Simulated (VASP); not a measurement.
OSZICAR of a VASP run on SnO (space group Pmn2_1):

File OSZICAR:
```
...
RMM:  14    -0.130974530875E+01    0.55920E-07    0.63584E-08  6217   0.100E-04    0.811E-06
 Linear response DOF=           6
 Linear response progress:
  Degree of freedom:   1/  6
       N       E                     dE             d eps       ncg     rms          rms(c)
RMM:   1    -0.206665866047E+00   -0.20667E+00    0.75545E-01 13952   0.122E+01
RMM:   2    -0.212449871538E+00   -0.57840E-02   -0.19185E-02 18341   0.112E+00    0.780E-02
RMM:   3    -0.212410830849E+00    0.39041E-04   -0.13623E-03 19634   0.268E-01    0.408E-02
RMM:   4    -0.212192679242E+00    0.21815E-03   -0.11042E-04 19888   0.808E-02    0.157E-02
RMM:   5    -0.212146185803E+00    0.46493E-04   -0.19388E-05 19971   0.255E-02    0.430E-03
RMM:   6    -0.212161182427E+00   -0.14997E-04   -0.18443E-06 21464   0.850E-03    0.228E-03
RMM:   7    -0.212176191147E+00   -0.15009E-04    0.84728E-07 20521   0.287E-03    0.219E-04
RMM:   8    -0.212174160400E+00    0.20307E-05    0.56140E-07 20969   0.121E-03    0.805E-05
RMM:   9    -0.212174122174E+00    0.38226E-07    0.30403E-07 21453   0.495E-04    0.308E-05
RMM:  10    -0.212174214919E+00   -0.92745E-07   -0.16899E-07 21633   0.240E-04    0.243E-05
RMM:  11    -0.212174226362E+00   -0.11444E-07   -0.13536E-07 21548   0.123E-04    0.483E-06
RMM:  12    -0.212174197118E+00    0.29244E-07   -0.77984E-08 21761   0.714E-05    0.370E-06
RMM:  13    -0.212174189651E+00    0.74666E-08    0.16634E-08 21658   0.422E-05    0.112E-06
 Linear response progress:
  Degree of freedom:   2/  6
       N       E                     dE             d eps       ncg     rms          rms(c)
RMM:   1    -0.222242402591E+00   -0.22224E+00    0.10510E+00  8314   0.135E+01
RMM:   2    -0.228409642275E+00   -0.61672E-02   -0.21068E-02 10372   0.129E+00    0.120E-01
RMM:   3    -0.228061760251E+00    0.34788E-03   -0.32070E-03 11116   0.415E-01    0.665E-02
RMM:   4    -0.227646729985E+00    0.41503E-03   -0.57016E-04 11592   0.150E-01    0.255E-02
RMM:   5    -0.227615361468E+00    0.31369E-04   -0.61547E-04 12073   0.473E-02    0.102E-02
RMM:   6    -0.227588194055E+00    0.27167E-04   -0.18210E-04 11795   0.181E-02    0.480E-03
RMM:   7    -0.227600895856E+00   -0.12702E-04   -0.54962E-05 11936   0.762E-03    0.204E-03
RMM:   8    -0.227608292452E+00   -0.73966E-05   -0.36420E-05 10828   0.403E-03    0.655E-04
RMM:   9    -0.227609451927E+00   -0.11595E-05   -0.11828E-05 12593   0.179E-03    0.443E-04
RMM:  10    -0.227610328001E+00   -0.87607E-06   -0.84984E-06 11638   0.660E-04    0.151E-04
RMM:  11    -0.227610304195E+00    0.23806E-07   -0.34652E-06 12924   0.300E-04    0.375E-05
RMM:  12    -0.227610343881E+00   -0.39686E-07   -0.26874E-06 12852   0.129E-04    0.315E-05
RMM:  13    -0.227610483307E+00   -0.13943E-06   -0.81934E-07 12859   0.702E-05    0.137E-05
RMM:  14    -0.227610356712E+00    0.12660E-06   -0.56516E-07 11702   0.396E-05    0.414E-06
RMM:  15    -0.227610350839E+00    0.58732E-08   -0.24313E-07 12801   0.232E-05    0.248E-06
RMM:  16    -0.227610354797E+00   -0.39585E-08   -0.12765E-07 12323   0.147E-05    0.114E-06
RMM:  17    -0.227610358425E+00   -0.36273E-08   -0.77625E-08 11618   0.961E-06    0.234E-07
 Linear response progress:
  Degree of freedom:   3/  6
       N       E                     dE             d eps       ncg     rms          rms(c)
RMM:   1    -0.210811150325E+00   -0.21081E+00    0.99654E-01  8311   0.134E+01
RMM:   2    -0.216795396357E+00   -0.59842E-02   -0.18007E-02 10765   0.116E+00    0.921E-02
RMM:   3    -0.216731675238E+00    0.63721E-04   -0.18119E-03 11365   0.321E-01    0.472E-02
RMM:   4    -0.216473452920E+00    0.25822E-03   -0.16837E-04 11734   0.969E-02    0.218E-02
RMM:   5    -0.216375982164E+00    0.97471E-04   -0.98034E-06 11633   0.371E-02    0.840E-03
RMM:   6    -0.216374528984E+00    0.14532E-05   -0.64379E-06 11758   0.119E-02    0.386E-03
RMM:   7    -0.216386317853E+00   -0.11789E-04    0.89827E-06 10793   0.489E-03    0.105E-03
RMM:   8    -0.216392291751E+00   -0.59739E-05    0.44222E-06 10765   0.265E-03    0.233E-04
RMM:   9    -0.216393022510E+00   -0.73076E-06    0.28282E-06 12406   0.109E-03    0.269E-04
RMM:  10    -0.216393105017E+00   -0.82507E-07    0.32949E-06 12821   0.303E-04    0.240E-04
RMM:  11    -0.216394567004E+00   -0.14620E-05    0.22192E-06 11934   0.166E-04    0.481E-05
RMM:  12    -0.216394563414E+00    0.35900E-08    0.42027E-07 12675   0.803E-05    0.195E-05
RMM:  13    -0.216394447147E+00    0.11627E-06    0.14800E-06 12681   0.360E-05    0.962E-06
RMM:  14    -0.216394497153E+00   -0.50006E-07    0.44081E-07 11241   0.235E-05    0.316E-06
RMM:  15    -0.216394520188E+00   -0.23035E-07    0.24161E-07 12656   0.108E-05    0.243E-06
RMM:  16    -0.216394530882E+00   -0.10694E-07    0.59356E-08 11158   0.461E-06    0.107E-06
RMM:  17    -0.216394526550E+00    0.43319E-08    0.13036E-07  9045   0.295E-06    0.531E-07
RMM:  18    -0.216394544645E+00   -0.18095E-07   -0.17379E-08  7936   0.230E-06    0.183E-07
RMM:  19    -0.216394538712E+00    0.59330E-08    0.57905E-08  6869   0.192E-06    0.361E-08
 Linear response progress:
  Degree of freedom:   4/  6
       N       E                     dE             d eps       ncg     rms          rms(c)
RMM:   1    -0.370091696249E+00   -0.37009E+00    0.34715E-01 19949   0.367E+00
RMM:   2    -0.358244264136E+00    0.11847E-01   -0.96333E-03 15861   0.100E+00    0.129E-01
RMM:   3    -0.360103860657E+00   -0.18596E-02   -0.15844E-03 19195   0.279E-01    0.695E-02
RMM:   4    -0.361547442240E+00   -0.14436E-02   -0.51202E-04 18683   0.141E-01    0.150E-02
RMM:   5    -0.361547716268E+00   -0.27403E-06   -0.20336E-05 19827   0.288E-02    0.637E-03
RMM:   6    -0.361499132111E+00    0.48584E-04   -0.20464E-06 19561   0.975E-03    0.139E-03
RMM:   7    -0.361502380414E+00   -0.32483E-05   -0.23859E-08 20057   0.249E-03    0.478E-04
RMM:   8    -0.361498244951E+00    0.41355E-05   -0.10101E-07 19758   0.827E-04    0.111E-04
RMM:   9    -0.361498498704E+00   -0.25375E-06    0.51851E-08 20613   0.246E-04    0.562E-05
RMM:  10    -0.361498955613E+00   -0.45691E-06    0.59110E-09 20322   0.895E-05    0.101E-05
RMM:  11    -0.361498895096E+00    0.60517E-07    0.14619E-08 21011   0.300E-05    0.383E-06
RMM:  12    -0.361498898124E+00   -0.30278E-08   -0.11420E-08 20584   0.961E-06    0.183E-06
 Linear response progress:
  Degree of freedom:   5/  6
       N       E                     dE             d eps       ncg     rms          rms(c)
RMM:   1    -0.383090704389E+00   -0.38309E+00    0.37075E-01 12185   0.375E+00
RMM:   2    -0.372130229635E+00    0.10960E-01   -0.99793E-03  9382   0.102E+00    0.144E-01
RMM:   3    -0.373604245353E+00   -0.14740E-02   -0.18759E-03 11056   0.308E-01    0.736E-02
RMM:   4    -0.374506688726E+00   -0.90244E-03   -0.20281E-04 11040   0.129E-01    0.276E-02
RMM:   5    -0.374836734326E+00   -0.33005E-03   -0.13411E-05 11215   0.439E-02    0.102E-02
RMM:   6    -0.374856059775E+00   -0.19325E-04    0.37232E-05 10470   0.187E-02    0.279E-03
RMM:   7    -0.374854208242E+00    0.18515E-05    0.44095E-06 11752   0.697E-03    0.141E-03
RMM:   8    -0.374850736269E+00    0.34720E-05    0.17232E-06 10558   0.277E-03    0.608E-04
RMM:   9    -0.374850354217E+00    0.38205E-06   -0.18880E-07 11399   0.117E-03    0.139E-04
RMM:  10    -0.374850920556E+00   -0.56634E-06    0.55625E-07 11498   0.396E-04    0.722E-05
RMM:  11    -0.374851066973E+00   -0.14642E-06    0.35665E-07 11963   0.142E-04    0.147E-05
RMM:  12    -0.374851086884E+00   -0.19911E-07    0.94825E-08 12479   0.467E-05    0.714E-06
RMM:  13    -0.374851109879E+00   -0.22995E-07    0.21019E-08 11903   0.199E-05    0.171E-06
RMM:  14    -0.374851114173E+00   -0.42937E-08    0.14871E-08 11965   0.764E-06    0.659E-07
 Linear response progress:
  Degree of freedom:   6/  6
       N       E                     dE             d eps       ncg     rms          rms(c)
RMM:   1    -0.374522868531E+00   -0.37452E+00    0.33085E-01 12144   0.363E+00
RMM:   2    -0.364416614295E+00    0.10106E-01   -0.10073E-02  9398   0.923E-01    0.135E-01
RMM:   3    -0.365834372247E+00   -0.14178E-02   -0.14636E-03 11132   0.280E-01    0.688E-02
RMM:   4    -0.366858228086E+00   -0.10239E-02   -0.35666E-04 10697   0.121E-01    0.266E-02
RMM:   5    -0.367187189611E+00   -0.32896E-03   -0.18394E-05 11369   0.433E-02    0.963E-03
RMM:   6    -0.367185698546E+00    0.14911E-05    0.19868E-06 10514   0.141E-02    0.298E-03
RMM:   7    -0.367177889463E+00    0.78091E-05   -0.88796E-07 11585   0.569E-03    0.113E-03
RMM:   8    -0.367175637717E+00    0.22517E-05   -0.16840E-06 10624   0.206E-03    0.563E-04
RMM:   9    -0.367174517167E+00    0.11205E-05   -0.37707E-07 11551   0.905E-04    0.114E-04
RMM:  10    -0.367174962311E+00   -0.44514E-06   -0.62575E-07 11700   0.291E-04    0.423E-05
RMM:  11    -0.367174951063E+00    0.11247E-07    0.50288E-08 11881   0.108E-04    0.134E-05
RMM:  12    -0.367174990861E+00   -0.39797E-07   -0.77930E-09 12523   0.375E-05    0.448E-06
RMM:  13    -0.367174977455E+00    0.13406E-07   -0.12832E-08 11993   0.135E-05    0.145E-06
RMM:  14    -0.367174979468E+00   -0.20132E-08   -0.22918E-09 11858   0.587E-06    0.505E-07
 Linear response finished
```

### Question
Which electronic solver shows in the log?

### Answer
It is RMM-DIIS, which VASP's linear-response part uses here. These lines don't show that ALGO was Fast or VeryFast: the INCAR had ALGO = Normal, which sets the solver of the ground state.

### Question
Did the linear response converge? (The energies in these lines are those of the response, not the crystal's total energy.)

### Answer
Yes. Each of the six degrees of freedom ends with an energy change below EDIFF, well before the step limit. The run had EDIFF = 1E-8, NELM = 100 (PBEsol GGA, plane waves, VASP's PBE PAW potentials (set 64)).  Without a dispersion term in the relaxation, distances and binding between the weakly bound layers, chains or molecules are unreliable, and so is what depends on them.

The structure comes from a computed database's SnO entry (Pmn2_1); how it stands against other phases isn't given here. It was relaxed first, which changed the volume by -10 %.
